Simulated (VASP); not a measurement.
Method: LDA (Ceperley-Alder, Perdew-Zunger), VASP's LDA PAW potentials (set 64) (plane waves; VASP 6.6.1).

A VASP calculation is set up with these files.

File KPOINTS:
```
Automatic
0
gamma
12 12 12
0 0 0
```

**POSCAR**
```
MoN
1
    0.0000000000     2.4300000000     2.4300000000
    2.4300000000     0.0000000000     2.4300000000
    2.4300000000     2.4300000000     0.0000000000
Mo N
1 1
Direct
  0.0000000000   0.0000000000   0.0000000000
  0.5000000000   0.5000000000   0.5000000000
```

### INCAR
```
SYSTEM = MoN
PREC = Accurate
ENCUT = 520
EDIFF = 1E-6
NELM = 100
ALGO = Normal
LREAL = .FALSE.
LASPH = .TRUE.
ISMEAR = 1
SIGMA = 0.1
LMAXMIX = 4
LWAVE = .FALSE.
LCHARG = .FALSE.
IBRION = 2
ISIF = 3
NSW = 60
EDIFFG = -0.01
```

POTCAR, in this order: Mo_sv N (LDA.64 set). Program: vasp_std.

Output of the run:

File OSZICAR:
```
...
DAV:   9    -0.217069978893E+02    0.37457E-02   -0.11216E-02  2157   0.909E-01    0.153E-01
DAV:  10    -0.217068083352E+02    0.18955E-03   -0.67694E-04  2142   0.236E-01    0.102E-01
DAV:  11    -0.217068313586E+02   -0.23023E-04   -0.19399E-04  2122   0.132E-01    0.406E-02
DAV:  12    -0.217068080524E+02    0.23306E-04   -0.49387E-05  2062   0.630E-02    0.332E-02
DAV:  13    -0.217068067297E+02    0.13226E-05   -0.49117E-06  1932   0.179E-02    0.113E-02
DAV:  14    -0.217068065767E+02    0.15300E-06   -0.27237E-07   936   0.448E-03
   3 F= -.21706807E+02 E0= -.21705638E+02  d E =-.240366E+01
       N       E                     dE             d eps       ncg     rms          rms(c)
DAV:   1    -0.219247670013E+02   -0.21796E+00   -0.45287E+00  1927   0.280E+01    0.521E+00
DAV:   2    -0.217791421427E+02    0.14562E+00   -0.47020E-01  1917   0.860E+00    0.100E+00
DAV:   3    -0.217623748713E+02    0.16767E-01   -0.62898E-02  2167   0.211E+00    0.414E-01
DAV:   4    -0.217608928414E+02    0.14820E-02   -0.13034E-02  2062   0.144E+00    0.353E-01
DAV:   5    -0.217614030640E+02   -0.51022E-03   -0.51560E-04  2007   0.269E-01    0.394E-02
DAV:   6    -0.217613815198E+02    0.21544E-04   -0.13502E-04  2202   0.126E-01    0.682E-03
DAV:   7    -0.217613814690E+02    0.50756E-07   -0.16290E-06  1608   0.143E-02
   4 F= -.21761381E+02 E0= -.21760201E+02  d E =-.245824E+01
       N       E                     dE             d eps       ncg     rms          rms(c)
DAV:   1    -0.219689973666E+02   -0.20762E+00   -0.52573E+00  1917   0.304E+01    0.597E+00
DAV:   2    -0.218009633662E+02    0.16803E+00   -0.53185E-01  1912   0.925E+00    0.110E+00
DAV:   3    -0.217817715613E+02    0.19192E-01   -0.68840E-02  2162   0.228E+00    0.431E-01
DAV:   4    -0.217802458320E+02    0.15257E-02   -0.13739E-02  2062   0.149E+00    0.399E-01
DAV:   5    -0.217808279270E+02   -0.58210E-03   -0.55932E-04  2022   0.282E-01    0.478E-02
DAV:   6    -0.217808029163E+02    0.25011E-04   -0.14649E-04  2212   0.133E-01    0.741E-03
DAV:   7    -0.217808028593E+02    0.56983E-07   -0.17535E-06  1693   0.149E-02
   5 F= -.21780803E+02 E0= -.21779613E+02  d E =-.247766E+01
       N       E                     dE             d eps       ncg     rms          rms(c)
DAV:   1    -0.217932184775E+02   -0.12416E-01   -0.37315E-01  1917   0.818E+00    0.150E+00
DAV:   2    -0.217814188762E+02    0.11800E-01   -0.41126E-02  1912   0.253E+00    0.324E-01
DAV:   3    -0.217799263428E+02    0.14925E-02   -0.55004E-03  2122   0.616E-01    0.160E-01
DAV:   4    -0.217797933525E+02    0.13299E-03   -0.12450E-03  2072   0.444E-01    0.904E-02
DAV:   5    -0.217798221177E+02   -0.28765E-04   -0.22861E-05  2047   0.575E-02    0.457E-02
DAV:   6    -0.217798340093E+02   -0.11892E-04   -0.19490E-05  2112   0.381E-02    0.268E-03
DAV:   7    -0.217798338969E+02    0.11242E-06   -0.57176E-07   961   0.782E-03
   6 F= -.21779834E+02 E0= -.21778646E+02  d E =-.247669E+01
       N       E                     dE             d eps       ncg     rms          rms(c)
DAV:   1    -0.217800607288E+02   -0.22672E-03   -0.17283E-03  1917   0.555E-01    0.103E-01
DAV:   2    -0.217800058859E+02    0.54843E-04   -0.18738E-04  1912   0.172E-01    0.214E-02
DAV:   3    -0.217799991405E+02    0.67454E-05   -0.24861E-05  2122   0.416E-02    0.101E-02
DAV:   4    -0.217799985489E+02    0.59159E-06   -0.55336E-06  2067   0.297E-02
   7 F= -.21779999E+02 E0= -.21778811E+02  d E =-.164652E-03
       N       E                     dE             d eps       ncg     rms          rms(c)
DAV:   1    -0.217809686478E+02   -0.96951E-03   -0.15706E-02  1917   0.168E+00    0.310E-01
DAV:   2    -0.217804708863E+02    0.49776E-03   -0.16805E-03  1917   0.515E-01    0.639E-02
DAV:   3    -0.217804102666E+02    0.60620E-04   -0.22382E-04  2137   0.126E-01    0.294E-02
DAV:   4    -0.217804051718E+02    0.50948E-05   -0.49087E-05  2057   0.886E-02    0.199E-02
DAV:   5    -0.217804067643E+02   -0.15925E-05   -0.11214E-06  1221   0.131E-02    0.663E-03
DAV:   6    -0.217804069783E+02   -0.21407E-06   -0.66119E-07   941   0.805E-03
   8 F= -.21780407E+02 E0= -.21779219E+02  d E =-.573081E-03
       N       E                     dE             d eps       ncg     rms          rms(c)
DAV:   1    -0.217804151901E+02   -0.84259E-05   -0.82423E-06  1887   0.383E-02    0.715E-03
DAV:   2    -0.217804149274E+02    0.26269E-06   -0.88821E-07   936   0.121E-02
   9 F= -.21780415E+02 E0= -.21779227E+02  d E =-.794909E-05
       N       E                     dE             d eps       ncg     rms          rms(c)
DAV:   1    -0.217804411069E+02   -0.25917E-04   -0.73535E-05  1912   0.116E-01    0.221E-02
DAV:   2    -0.217804385387E+02    0.25682E-05   -0.85777E-06  1912   0.368E-02    0.456E-03
DAV:   3    -0.217804382264E+02    0.31233E-06   -0.10720E-06  1007   0.903E-03
  10 F= -.21780438E+02 E0= -.21779250E+02  d E =-.312480E-04
       N       E                     dE             d eps       ncg     rms          rms(c)
DAV:   1    -0.217804937204E+02   -0.55182E-04   -0.28791E-04  1912   0.227E-01    0.424E-02
DAV:   2    -0.217804841766E+02    0.95438E-05   -0.32783E-05  1907   0.717E-02    0.869E-03
DAV:   3    -0.217804830341E+02    0.11425E-05   -0.42701E-06  1832   0.174E-02    0.399E-03
DAV:   4    -0.217804829474E+02    0.86671E-07   -0.91916E-07   946   0.123E-02
  11 F= -.21780483E+02 E0= -.21779295E+02  d E =-.759691E-04
       N       E                     dE             d eps       ncg     rms          rms(c)
DAV:   1    -0.217806080682E+02   -0.12503E-03   -0.12099E-03  1917   0.466E-01    0.855E-02
DAV:   2    -0.217805698357E+02    0.38232E-04   -0.12915E-04  1917   0.143E-01    0.176E-02
DAV:   3    -0.217805652099E+02    0.46258E-05   -0.17200E-05  2167   0.348E-02    0.802E-03
DAV:   4    -0.217805648400E+02    0.36984E-06   -0.37098E-06  1700   0.245E-02
  12 F= -.21780565E+02 E0= -.21779376E+02  d E =-.157862E-03
       N       E                     dE             d eps       ncg     rms          rms(c)
DAV:   1    -0.217808721025E+02   -0.30689E-03   -0.48517E-03  1917   0.932E-01    0.172E-01
DAV:   2    -0.217807183873E+02    0.15372E-03   -0.51844E-04  1917   0.286E-01    0.355E-02
DAV:   3    -0.217806997529E+02    0.18634E-04   -0.69026E-05  2137   0.699E-02    0.162E-02
DAV:   4    -0.217806982369E+02    0.15160E-05   -0.15052E-05  2052   0.491E-02    0.112E-02
DAV:   5    -0.217806987458E+02   -0.50886E-06   -0.34159E-07   961   0.731E-03
  13 F= -.21780699E+02 E0= -.21779510E+02  d E =-.291767E-03
       N       E                     dE             d eps       ncg     rms          rms(c)
DAV:   1    -0.217815390387E+02   -0.84080E-03   -0.19312E-02  1917   0.186E+00    0.349E-01
DAV:   2    -0.217809249921E+02    0.61405E-03   -0.20768E-03  1917   0.572E-01    0.718E-02
DAV:   3    -0.217808498240E+02    0.75168E-04   -0.27507E-04  2142   0.139E-01    0.335E-02
DAV:   4    -0.217808432542E+02    0.65698E-05   -0.60218E-05  2052   0.983E-02    0.216E-02
DAV:   5    -0.217808450353E+02   -0.17811E-05   -0.12890E-06  1301   0.141E-02    0.790E-03
DAV:   6    -0.217808453416E+02   -0.30631E-06   -0.79958E-07   969   0.884E-03
  14 F= -.21780845E+02 E0= -.21779656E+02  d E =-.438363E-03
       N       E                     dE             d eps       ncg     rms          rms(c)
DAV:   1    -0.217809603482E+02   -0.11531E-03   -0.28463E-03  1917   0.714E-01    0.134E-01
DAV:   2    -0.217808702347E+02    0.90114E-04   -0.30660E-04  1917   0.220E-01    0.276E-02
DAV:   3    -0.217808591623E+02    0.11072E-04   -0.40468E-05  2142   0.535E-02    0.130E-02
DAV:   4    -0.217808581947E+02    0.96760E-06   -0.89286E-06  2052   0.378E-02
  15 F= -.21780858E+02 E0= -.21779669E+02  d E =-.451216E-03
```

### OUTCAR
```
------------------------ aborting loop because EDIFF is reached ----------------------------------------
  FORCE on cell =-STRESS in cart. coord.  units (eV):
  Direction    XX          YY          ZZ          XY          YZ          ZX
  --------------------------------------------------------------------------------------
  Total       -0.0062826     -0.0062826     -0.0062826      0.0000000     -0.0000000      0.0000000
  in kB       -0.5158027     -0.5158027     -0.5158027      0.0000000     -0.0000000      0.0000000
  external PRESSURE =      -0.5158027 kB  Pullay stress =       0.0000000 kB
  volume of cell :       19.51
      direct lattice vectors                 reciprocal lattice vectors
     0.000000000  2.136872617  2.136872617    -0.233986807  0.233986807  0.233986807
     2.136872617  0.000000000  2.136872617     0.233986807 -0.233986807  0.233986807
     2.136872617  2.136872617 -0.000000000     0.233986807  0.233986807 -0.233986807
  FREE ENERGIE OF THE ION-ELECTRON SYSTEM (eV)
  ---------------------------------------------------
  free  energy   TOTEN  =       -21.7808581947 eV

  energy  without entropy=      -21.7772904703  energy(sigma->0) =      -21.77966895

 reached required accuracy - stopping structural energy minimisation
```
(Selected blocks of OUTCAR.)

**CONTCAR**
```
MoN
   1.00000000000000
     0.0000000000000000    2.1368726170430521    2.1368726170430521
     2.1368726170430521    0.0000000000000000    2.1368726170430521
     2.1368726170430521    2.1368726170430521   -0.0000000000000000
  Mo              N
     1     1
Direct
     0.0000000000000000    0.0000000000000000    0.0000000000000000
     0.5000000000000000    0.5000000000000000    0.5000000000000000
```

Energy and stress use the plane-wave basis of the starting cell.

The structure was generated: MoN was put into the rock salt type (Fm-3m), which need not be its known phase. This run relaxes it. Symmetry was kept, so distortions that lower it aren't found. The electron count is odd and the run is not spin-polarised, which forces a metal. VASP warned that the highest band is occupied, so more bands are needed.
